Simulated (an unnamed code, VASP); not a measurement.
# Two plane-wave programs on SrTl2Ge2

INCAR

```
  ALGO = Normal
  EDIFF = 1E-6
  ENCUT = 520
  GGA = PS
  ISIF = 2
  ISMEAR = -1
  LASPH = True
  LCHARG = False
  LREAL = False
  LWAVE = False
  NBANDS = 40
  NELM = 60
  PREC = Accurate
  SIGMA = 0.1
```

KPOINTS

```
k-points
0
Gamma
  4 4 4
```

File POSCAR:

```
SrTl2Ge2
1.0
    0.0000000000      4.7627980000      0.0000000000
    4.7627980000      0.0000000000      0.0000000000
    2.3813990000      2.3813990000     -5.8063320000
Ge Tl Sr
2 2 1
Direct
    0.3860000000      0.3860000000      0.2280000000
    0.6140000000      0.6140000000      0.7720000000
    0.7500000000      0.2500000000      0.5000000000
    0.2500000000      0.7500000000      0.5000000000
    0.0000000000      0.0000000000      0.0000000000
```

Input for the unnamed code:

```yaml
crystal:
  lattice:
    - [0.0, 4.762798, 0.0]
    - [4.762798, 0.0, 0.0]
    - [2.381399, 2.381399, -5.806332]
  atoms:
    - { symbol: Ge, position: [0.386, 0.386, 0.228] }
    - { symbol: Ge, position: [0.614, 0.614, 0.772] }
    - { symbol: Tl, position: [0.75, 0.25, 0.5] }
    - { symbol: Tl, position: [0.25, 0.75, 0.5] }
    - { symbol: Sr, position: [0.0, 0.0, 0.0] }
  symmetry: { tolerance: 0.0003 }
kpoints:
  mp_grid: { grid: [4, 4, 4], shift: [0, 0, 0] }
magnetization:
  spin_polarized: false
scf:
  occupations: { method: fermi_dirac }
  lower_state_search: "off"
hamiltonian:
  pseudopotentials: { kind: paw }
  xc: pbesol
basis:
  ecutwfc: 420
output:
  forces: true
  stress: true
  eigenvalues: true
  write_density: true
  write_potential: true
  elf: true
  volumetric_format: npy
```

The cell was built by a generator and needn't be a form met in nature.

Alike in both runs: task single point; functional PBEsol; k mesh 4 × 4 × 4; no spin polarisation.

```csv
,VASP,unnamed code
version,VASP 6.6.1,unnamed code
potentials or method,"VASP PAW PBE potentials, release 64 (Ge_d, Tl_d, Sr_sv)",PAW plane waves
plane-wave cutoff (eV),520,420
occupations,"fermi-dirac, width 0.1 eV",fermi-dirac
valence electrons in the cell,64,64
```

```tsv
	VASP	unnamed code	unnamed code less VASP
gap on the k mesh at the Fermi level (eV)	none	none	-
pressure (GPa)	1.5	1.5	-0.01
largest component of the traceless stress (GPa)	0.36	0.35	-0.010
rms of the force components (eV/Å)	0.285	0.283	-0.0014
```

Atom by atom the forces differ by 0.001 eV/Å (rms over components). A gap of «none» marks a metal or a gap that the smearing closes.

Caveats: the PAW data sets were made with another functional, which shifts forces and pressure a little (VASP). Spin-orbit coupling is left out, which matters for the levels of Tl.

Time and hardware:

|  | unnamed code | VASP |
| --- | --- | --- |
| wall time | 4.3 s | not given |
| run on | 1 thread | 1 core |
| processor | Intel Xeon 6975P-C (Granite Rapids) | AMD EPYC 9R45 (Zen 5) |
| launch command | `dft run input.yaml --threads 1 --pin off --max-ram 2560MiB --backend cpu --events-out ev --progress --plain --runs-dir out` | `mpirun -np 1 vasp_std > vasp.out` |

Each run was timed once on a shared host, so it is rough. A run may also have computed things that aren't shown. The unnamed code was a development build. These times show the scale of the cost.
